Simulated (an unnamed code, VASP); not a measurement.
# HF (liquid hydrogen fluoride at 273 K): VASP beside the unnamed code

Wanted: the spread between two codes on one cell, functional and k mesh. The cell is taken from a series of runs on this material, whose earlier steps may have relaxed, scaled, displaced or heated it; both programs get it as it stands.

Method: plane waves, with VASP 6.6.1 beside it; PBEsol, in the unnamed code.

### Step 1. The starting structure

The cell holds 116 atoms: 58 F and 58 H. Cell: a = 12.435 Å, b = 12.435 Å, c = 12.435 Å, α = 90.0°, β = 90.0°, γ = 90.0°. As first built, before any earlier steps moved the atoms or strained the cell (in the runner's words): 58 hydrogen fluoride placed at random, at 1 g/cm^3; overlaps pushed apart, then 10 ps at 373 K with a harmonic two-site HF with charges of 0.5 e and a 12-6 site on F. Snapshot after 20 ps at 273 K and fixed volume. The density is a measured one. The cell carries charge +1.

### Step 2. The unnamed code: single point, PBEsol

The unnamed code runs on its default PAW (the set named soft_2) files.

With cell and atoms fixed, the geometry can't cause a difference; cores, projectors, grids and the points listed under the comparison can.

The input, input.yaml:

```yaml
crystal:
  lattice:
    - [12.43539, 0.0, 0.0]
    - [0.0, 12.43539, 0.0]
    - [0.0, 0.0, 12.43539]
  atoms:
    - { symbol: F, position: [0.75755, 0.77947, 0.04513] }
    - { symbol: H, position: [0.74013, 0.71176, 0.00153] }
    - { symbol: F, position: [0.49868, 0.21224, 0.85723] }
    - { symbol: H, position: [0.55142, 0.14975, 0.86902] }
    - { symbol: F, position: [0.02041, 0.11447, 0.27879] }
    - { symbol: H, position: [0.95559, 0.14057, 0.32345] }
    - { symbol: F, position: [0.2666, 0.18153, 0.38136] }
    - { symbol: H, position: [0.23404, 0.23777, 0.33112] }
    - { symbol: F, position: [0.75586, 0.53528, 0.22101] }
    - { symbol: H, position: [0.69316, 0.50349, 0.26324] }
    - { symbol: F, position: [0.9087, 0.8732, 0.9812] }
    - { symbol: H, position: [0.84278, 0.8322, 0.00897] }
    - { symbol: F, position: [0.85321, 0.77782, 0.37702] }
    - { symbol: H, position: [0.8743, 0.84506, 0.42013] }
    - { symbol: F, position: [0.10781, 0.13049, 0.95415] }
    - { symbol: H, position: [0.07697, 0.16084, 0.02327] }
    - { symbol: F, position: [0.35907, 0.03165, 0.94263] }
    - { symbol: H, position: [0.35935, 0.94876, 0.94172] }
    - { symbol: F, position: [0.61732, 0.06745, 0.88326] }
    - { symbol: H, position: [0.62732, 0.04681, 0.96246] }
    - { symbol: F, position: [0.05111, 0.06037, 0.72533] }
    - { symbol: H, position: [0.97846, 0.07377, 0.76158] }
    - { symbol: F, position: [0.87149, 0.17664, 0.37588] }
    - { symbol: H, position: [0.8695, 0.16564, 0.4582] }
    - { symbol: F, position: [0.90331, 0.42455, 0.18075] }
    - { symbol: H, position: [0.8383, 0.47118, 0.20159] }
    - { symbol: F, position: [0.24834, 0.79392, 0.49917] }
    - { symbol: H, position: [0.18047, 0.80093, 0.45177] }
    - { symbol: F, position: [0.35086, 0.56775, 0.49293] }
    - { symbol: H, position: [0.3117, 0.58268, 0.42359] }
[... 80 atom lines left out ...]
    - { symbol: F, position: [0.2581, 0.5861, 0.65916] }
    - { symbol: H, position: [0.29828, 0.57992, 0.58842] }
    - { symbol: F, position: [0.43657, 0.16464, 0.60583] }
    - { symbol: H, position: [0.36395, 0.18686, 0.63803] }
    - { symbol: F, position: [0.23807, 0.23426, 0.86208] }
    - { symbol: H, position: [0.18079, 0.19019, 0.90012] }
total_charge: 1
kpoints:
  mp_grid: { grid: [1, 1, 1] }
hamiltonian:
  xc: pbesol
scf:
  occupations: { method: fermi_dirac, width: 0.01 }
  lower_state_search: "off"
output:
  forces: true
  stress: true
  populations: true
  dos:
    method: { smearing: { sigma: 0.08 } }
    de: 0.1
    projected: { site_lists: { F: [F], H: [H] } }
  eigenvalues: true
  write_density: true
  write_potential: true
  volumetric_format: npy
magnetization:
  spin_polarized: true
  initial_magnetization: 1
```

On the command line:

```
$ dft run input.yaml --threads 4 --pin off --max-ram 8192MiB --backend cpu --events-out ev --progress --plain --runs-dir out
```

Numbers of over 12 decimals in the logs are rounded to 6 here.

Output:

```text
Engine: dft, aarch64-unknown-linux-gnu
Pseudopotentials: kind: paw
Pseudopotential: F, paw, valence charge 7, recommended cutoff 420 eV (normal), F.paw
Pseudopotential: H, paw, valence charge 1, recommended cutoff 420 eV (normal), H.paw
Functional definition: PBEsol
  exchange = pbesol_x
  correlation = pbesol_c
Crystal: 116 atoms, lattice volume = 1922.995 Å³
Basis set: ecut = 420 eV, 37529 PW (Γ), exchange–correlation on 180×180×180 points (8 copies of the dense FFT grid, shifted against one another)
Bands: 348, of which v1, the nominal top of the filled ones, is band 232 counted from 1 (231 counted from 0)
Symmetry: 1 space group operations
Space group: P1 (ITA 1), of the structure as read, at distance tolerance 1.2e-4 Å
Magnetic group: BNS 1.1 (UNI 1), of the structure as read, at distance tolerance 1.2e-4 Å
k-points: 1
Non-local potential: F, projectors of the file, l = 0: 2, l = 1: 2, l = 2: 1
Non-local potential: H, projectors of the file, l = 0: 2, l = 1: 1
PAW form: soft (Blöchl's): semilocal exchange-correlation on the pseudo side does not see the compensation charge
PAW frozen core: F, regenerated for the run's functional, and the local potential with it (the file was generated under x = pbe(κ = 0.804, μ = 0.219515), c = pbe(β = 0.066725))
PAW one-centre angular grid: F, 110 points (default); XC on 64 Gauss nodes
PAW one-centre angular grid: H, 110 points (default); XC on 64 Gauss nodes
Initial density: superposition of atomic densities (chi_scale 0.1, normalization cell, long waves kept (reshape's long-wave potential 0.12 eV rms))
Starting moments: Σ|m| = 1 μB on 116 of 116 sites
Initial wavefunctions: pseudopotential atomic-orbital guess
Functional: x = pbesol(κ = 0.804, μ = 0.123457), c = pbesol(β = 0.046)
SCF iter   1: F=—  HF=-47368.824630 eV  |F-HF|=—  |Δ(HF+E_count)|=         —  Δρ=3.44e-2 (↑3.44e-2 ↓3.41e-2)  dr2=5.52e1  dr2_m=3.49e-1  M=1.000 μB ∫|m|=1.048 μB  β_m=1.00  ethr=3.10e-3  ⟨swp⟩=6.0  Hψ=2588  notcnv=0  defer=198
preconditioner: auto → Resta (q_TF=auto, 2.152 Å⁻¹)  ε∞=1.8  [insulator: Δε(μ)=0.069 eV  Ē_g=20.921 eV  σ=0.010 eV  W_gap=0.94  n_scr=340 (ndim 8)  ℏωp=18.2 eV  f_vac=0.438  D(μ)=6.13/eV (n_scr^D=18)  ε∞_Penn≈1.8  vacuum switching on, ρ_ref=3.2e-2 e/Å³]
spin=Collinear: Resta preconditioning applied to the charge; magnetization (m = ρ↑ − ρ↓) channel mixes plain (no charge-response kernel on spin).
SCF iter   2: F=—  HF=-47355.346511 eV  |F-HF|=—  |Δ(HF+E_count)|=         —  Δρ=1.78e-2 (↑1.48e-2 ↓1.78e-2)  dr2=1.15e1  dr2_m=3.12e-1  M=0.155 μB ∫|m|=0.269 μB  β_m=0.30  ethr=3.10e-3  ⟨swp⟩=2.0  Hψ=1198  notcnv=0  defer=218
Mixer restart at iter 2: flushing history
SCF iter   3: F=—  HF=-47353.893169 eV  |F-HF|=—  |Δ(HF+E_count)|=    1.45e0  Δρ=1.26e-2 (↑1.03e-2 ↓1.26e-2)  dr2=5.39e0  dr2_m=2.03e-1  M=0.343 μB ∫|m|=0.457 μB  β_m=0.30  ethr=2.48e-3  ⟨swp⟩=2.0  Hψ=927  notcnv=0  defer=218
SCF iter   4: F=—  HF=-47353.840686 eV  |F-HF|=—  |Δ(HF+E_count)|=   5.25e-2  Δρ=1.10e-2 (↑7.57e-3 ↓1.10e-2)  dr2=3.77e0  dr2_m=2.58e-1  M=0.837 μB ∫|m|=0.905 μB  β_m=0.30  ethr=1.16e-3  ⟨swp⟩=3.0  Hψ=908  notcnv=0  defer=218
SCF iter   5: F=—  HF=-47353.877323 eV  |F-HF|=—  |Δ(HF+E_count)|=   3.66e-2  Δρ=8.76e-3 (↑6.12e-3 ↓8.76e-3)  dr2=3.45e0  dr2_m=1.17e-1  M=0.196 μB ∫|m|=0.293 μB  β_m=0.30  ethr=8.15e-4  ⟨swp⟩=2.0  Hψ=1048  notcnv=0  defer=218
SCF iter   6: F=—  HF=-47353.978455 eV  |F-HF|=—  |Δ(HF+E_count)|=   1.01e-1  Δρ=9.67e-3 (↑6.38e-3 ↓9.67e-3)  dr2=5.20e0  dr2_m=9.64e-2  M=0.243 μB ∫|m|=0.327 μB  β_m=0.30  ethr=7.46e-4  ⟨swp⟩=3.0  Hψ=850  notcnv=0  defer=218
SCF iter   7: F=—  HF=-47353.920238 eV  |F-HF|=—  |Δ(HF+E_count)|=   5.82e-2  Δρ=1.22e-2 (↑2.96e-3 ↓1.22e-2)  dr2=4.57e0  dr2_m=5.11e-1  M=0.947 μB ∫|m|=1.017 μB  β_m=0.30  ethr=7.46e-4  ⟨swp⟩=2.0  Hψ=922  notcnv=0  defer=218
SCF iter   8: F=—  HF=-47353.773975 eV  |F-HF|=—  |Δ(HF+E_count)|=   1.46e-1  Δρ=5.99e-3 (↑4.23e-3 ↓5.99e-3)  dr2=1.98e0  dr2_m=8.92e-2  M=0.119 μB ∫|m|=0.220 μB  β_m=0.30  ethr=7.46e-4  ⟨swp⟩=2.0  Hψ=664  notcnv=0  defer=218
SCF iter   9: F=—  HF=-47353.701326 eV  |F-HF|=—  |Δ(HF+E_count)|=   7.26e-2  Δρ=9.07e-3 (↑2.35e-3 ↓9.07e-3)  dr2=2.38e0  dr2_m=3.19e-1  M=0.920 μB ∫|m|=0.977 μB  β_m=0.30  ethr=4.28e-4  ⟨swp⟩=2.0  Hψ=808  notcnv=0  defer=218
SCF iter  10: F=—  HF=-47353.720034 eV  |F-HF|=—  |Δ(HF+E_count)|=   1.87e-2  Δρ=7.44e-3 (↑4.47e-3 ↓7.44e-3)  dr2=3.13e0  dr2_m=9.67e-2  M=0.216 μB ∫|m|=0.326 μB  β_m=0.30  ethr=4.28e-4  ⟨swp⟩=2.5  Hψ=667  notcnv=0  defer=218
SCF iter  11: F=—  HF=-47353.683565 eV  |F-HF|=—  |Δ(HF+E_count)|=   3.65e-2  Δρ=4.95e-3 (↑3.25e-3 ↓4.95e-3)  dr2=1.60e0  dr2_m=4.46e-2  M=0.146 μB ∫|m|=0.228 μB  β_m=0.30  ethr=4.28e-4  ⟨swp⟩=1.0  Hψ=802  notcnv=0  defer=218
Mixer restart at iter 11: flushing history
[...]
k-point 0 ↓: bands = [... 228 lower, -6.7568, -6.7507, -6.7434, -6.7422, 1.4100, 2.4959, 2.5419, 2.5935, ... 112 higher]
--- Löwdin populations: 116 sites ---
  site symbol       q [e]    m [muB]
     0      F      7.3939     0.0281
     1      H      0.5279    -0.0007
     2      F      7.4043     0.0084
     3      H      0.5355    -0.0001
     4      F      7.4031     0.0245
     5      H      0.5319    -0.0005
     6      F      7.4105     0.0066
     7      H      0.5302    -0.0003
     8      F      7.4091     0.0037
     9      H      0.5284    -0.0002
    10      F      7.4027     0.0148
    11      H      0.5290    -0.0004
    12      F      7.3967     0.0214
    13      H      0.5307    -0.0004
    14      F      7.4057     0.0142
    15      H      0.5283    -0.0005
    16      F      7.4109     0.0057
    17      H      0.5314    -0.0002
    18      F      7.4101     0.0031
    19      H      0.5355    -0.0001
    20      F      7.3954     0.0224
    21      H      0.5310    -0.0005
    22      F      7.4016     0.0210
    23      H      0.5315    -0.0004
[...]
108      F      7.3926     0.0403
   109      H      0.5310    -0.0007
   110      F      7.3954     0.0315
   111      H      0.5223    -0.0006
   112      F      7.4049     0.0249
   113      H      0.5288    -0.0005
   114      F      7.3998     0.0227
   115      H      0.5284    -0.0005
  spilling = 0.006194 (of n_electrons = 463.000000)
```

Wall time 2 min (4 threads of Arm Neoverse V1, shared host); peak memory 3.7 GiB.

### Step 3. VASP: single point, PBEsol

The same cell, functional, mesh and smearing now go to VASP, with its own data sets.

Lines of VASP's logs that name or quote its potential files are left out.

The input, INCAR:

```
SYSTEM = HF
PREC = Accurate
ENCUT = 600
EDIFF = 1E-06
NELM = 200
ISMEAR = -1
SIGMA = 0.01
LREAL = Auto
ALGO = Normal
GGA = PS
NELECT = 463
NBANDS = 320
ISPIN = 2
MAGMOM = 0.01 0 0.01 0 0 0.01 0.01 0.01 0 0 0.01 0.01 0.01 0.01 0.01 0 0.01 0 0 0.01 0.01 0.01 0.01 0 0.01 0.01 0.01 0 0 0 0.02 0.01 0 0.01 0.01 0.01 0.02 0.02 0 0 0.01 0 0 0.01 0 0.01 0.01 0.03 0.02 0 0.01 0.01 0.01 0.01 0.02 0.01 0.01 0.01 -0 -0 -0 -0 -0 -0 -0 -0 -0 -0 -0 -0 -0 -0 -0 -0 -0 -0 -0 -0 -0 -0 -0 -0 -0 -0 -0 -0 -0 -0 -0 -0 -0 -0 -0 -0 -0 -0 -0 -0 -0 -0 -0 -0 -0 -0 -0 -0 -0 -0 -0 -0 -0 -0 -0 -0 -0 -0
LORBIT = 11
LWAVE = .FALSE.
LCHARG = .FALSE.
ISIF = 2
LASPH = .TRUE.
GGA_COMPAT = .FALSE.
NCORE = 4
```

The input, POSCAR:

```
HF
1.0
   12.4353900000      0.0000000000      0.0000000000
    0.0000000000     12.4353900000      0.0000000000
    0.0000000000      0.0000000000     12.4353900000
F H
58 58
Direct
    0.7575500000      0.7794700000      0.0451300000
    0.4986800000      0.2122400000      0.8572300000
    0.0204100000      0.1144700000      0.2787900000
    0.2666000000      0.1815300000      0.3813600000
    0.7558600000      0.5352800000      0.2210100000
    0.9087000000      0.8732000000      0.9812000000
    0.8532100000      0.7778200000      0.3770200000
    0.1078100000      0.1304900000      0.9541500000
    0.3590700000      0.0316500000      0.9426300000
    0.6173200000      0.0674500000      0.8832600000
    0.0511100000      0.0603700000      0.7253300000
    0.8714900000      0.1766400000      0.3758800000
    0.9033100000      0.4245500000      0.1807500000
    0.2483400000      0.7939200000      0.4991700000
    0.3508600000      0.5677500000      0.4929300000
    0.2689400000      0.0019100000      0.3217200000
    0.2674500000      0.2123400000      0.6756500000
    0.4439100000      0.9325600000      0.3042400000
    0.5742100000      0.1781400000      0.3085400000
    0.0303600000      0.3875600000      0.3146200000
    0.7458100000      0.6530100000      0.4686100000
    0.8825100000      0.0884400000      0.8064600000
    0.8722900000      0.2315100000      0.9292300000
    0.3649900000      0.1290400000      0.1039600000
    0.2557000000      0.6007900000      0.3289300000
    0.4515300000      0.9280800000      0.7035300000
    0.5080200000      0.2665600000      0.4621100000
    0.7061600000      0.2506300000      0.0182200000
    0.5065600000      0.9057000000      0.1286800000
    0.1246200000      0.7981700000      0.2065300000
[... 80 atom lines left out ...]
    0.5427400000      0.4442100000      0.2828800000
    0.1077700000      0.8030800000      0.3097900000
    0.6720700000      0.5663300000      0.9680200000
    0.2982800000      0.5799200000      0.5884200000
    0.3639500000      0.1868600000      0.6380300000
    0.1807900000      0.1901900000      0.9001200000
```

The input, KPOINTS:

```
Automatic mesh
0
Gamma
1 1 1
0 0 0
```

Potentials, in the order of the species: F and H (PBE family, release 64).

On the command line:

```
$ mpirun -np 16 vasp_gam
```

Output:

```text
[banner, memory and clock lines left out]
running   16 mpi-ranks, on    1 nodes
[...]
|                                                                             |
|               ----> ADVICE to this user running VASP <----                  |
|                                                                             |
|     You enforced a specific xc type in the INCAR file but a different       |
|     [... a line on the potential file left out ...]
|     I HOPE YOU KNOW WHAT YOU ARE DOING!                                     |
|                                                                             |

 LDA part: xc-table for (Slater+PW92), standard interpolation
 POSCAR, INCAR and KPOINTS ok, starting setup
[...]
entering main loop
       N       E                     dE             d eps       ncg     rms          rms(c)
DAV:   1     0.468844807830E+04    0.46884E+04   -0.27847E+05  1376   0.149E+03
DAV:   2    -0.335177830086E+02   -0.47220E+04   -0.45481E+04  1584   0.361E+02
DAV:   3    -0.497749484037E+03   -0.46423E+03   -0.46140E+03  1488   0.117E+02
DAV:   4    -0.505040238054E+03   -0.72908E+01   -0.72741E+01  1504   0.166E+01
DAV:   5    -0.505141658068E+03   -0.10142E+00   -0.10138E+00  1504   0.188E+00BRMIX: very serious problems
 the old and the new charge density differ
 old charge density:   464.00000 new  463.00000
    0.313E+01
DAV:   6    -0.485428013169E+03    0.19714E+02   -0.78240E+01  1552   0.166E+01    0.134E+01
DAV:   7    -0.485215044694E+03    0.21297E+00   -0.58764E+00  1456   0.492E+00    0.892E+00
DAV:   8    -0.485479712935E+03   -0.26467E+00   -0.10110E+01  1968   0.547E+00    0.651E+00
DAV:   9    -0.485418558822E+03    0.61154E-01   -0.31436E+00  1552   0.323E+00    0.553E+00
[...]
DAV: 101    -0.485291840193E+03   -0.16354E-05   -0.50925E-05  1408   0.102E-02    0.338E-02
DAV: 102    -0.485291841820E+03   -0.16269E-05   -0.45244E-06  1176   0.510E-03    0.308E-02
DAV: 103    -0.485291842433E+03   -0.61373E-06   -0.15218E-06  1000   0.214E-03
   1 F= -.48529184E+03 E0= -.48527820E+03  d E =-.272928E-01  mag=    -0.7389
```

Parts of OUTCAR (step 3):

```text
 magnetization (x)
# of ion       s       p       d       tot
------------------------------------------
    1       -0.000  -0.024   0.000  -0.024
    2       -0.000  -0.006   0.000  -0.006
    3       -0.000  -0.020   0.000  -0.020
    4       -0.000  -0.006   0.000  -0.006
    5       -0.000  -0.002   0.000  -0.002
    6       -0.000  -0.013   0.000  -0.013
[...]
114        0.000  -0.000   0.000   0.000
  115        0.000  -0.000   0.000   0.000
  116        0.000  -0.000   0.000   0.000
--------------------------------------------------
tot          0.007  -0.644   0.000  -0.637
```

The run ends at a pressure of -0.45 GPa, with forces up to 0.22 eV/Å.

### Step 4. Comparison

Known differences besides the potentials themselves: VASP starts from the moments at which the unnamed code ended; the cutoff is 420 eV in the unnamed code and 600 eV in VASP (PREC = Accurate, projectors in real space); the unnamed code makes its cores anew for this functional, VASP keeps those of its PBE data sets. Total energies have different zeros and are not compared.

The two programs side by side:

```
         quantity  unnamed  VASP  difference
total moment (μB)   -0.99  -0.74       -0.25
```

Forces on 8 of the 116 atoms, those with the largest forces and the largest differences (eV/Å; atoms numbered as in POSCAR):

```
atom        unnamed x, y, z            VASP x, y, z
  F8  0.005, -0.017, -0.027   0.088, -0.035, -0.161
 H66   -0.015, 0.009, 0.012    -0.099, 0.075, 0.160
 H73    0.009, 0.001, 0.016   -0.079, 0.030, -0.150
 H77   -0.011, 0.014, 0.016    -0.077, 0.093, 0.155
 H83   0.004, 0.002, -0.006    0.097, 0.017, -0.193
 H96  -0.004, -0.002, 0.027   -0.008, -0.083, 0.171
H111    0.002, 0.002, 0.003  -0.178, -0.042, -0.057
H116   0.000, -0.008, 0.011   -0.119, -0.107, 0.099
```

The forces differ by 91 meV/Å r.m.s., where the r.m.s. force is 0.008 eV/Å in the unnamed code and 0.091 eV/Å in VASP: the atoms lie near their places of rest in the unnamed code, so a percentage would say little (all taken over all components). VASP's last cycles still show a density residual of 3e-03, so its state may not be settled. Without spin-orbit coupling the overall direction of the spins is arbitrary; the signs of the unnamed code's moments are turned here to match VASP's. The cell carries a charge of +1 e against a uniform background, so its pressure also hangs on how the neutralising background is counted, and in a defect's cell a gap may be the spacing between its levels.

### Step 5. What came out

```json
{
  "r.m.s. force difference (single point, PBEsol)": "91 meV/Å"
}
```

In words: The r.m.s. force difference is 91 meV/Å (single point, PBEsol), beyond the 12 meV/Å picked in this series as the mark of a large difference. What causes the difference of the single point, PBEsol pair stays open here. How closely two codes agree says nothing of how well the functional describes the real material.

[Lines on the potential files, build, host, timing and source positions are cut from VASP's logs without a mark.]

[Logs are printed without paths, hosts, clocks, repeated set-up lines and the standing remarks that a program may print on its own settings, such as how far it seeks lower states.]

[Hosts, paths, dates, database ids (printed as entryN), source tags and the programs' standing remarks are cut or masked in the printed files.]

[VASP runs that did not converge can be left out without a line of their own.]
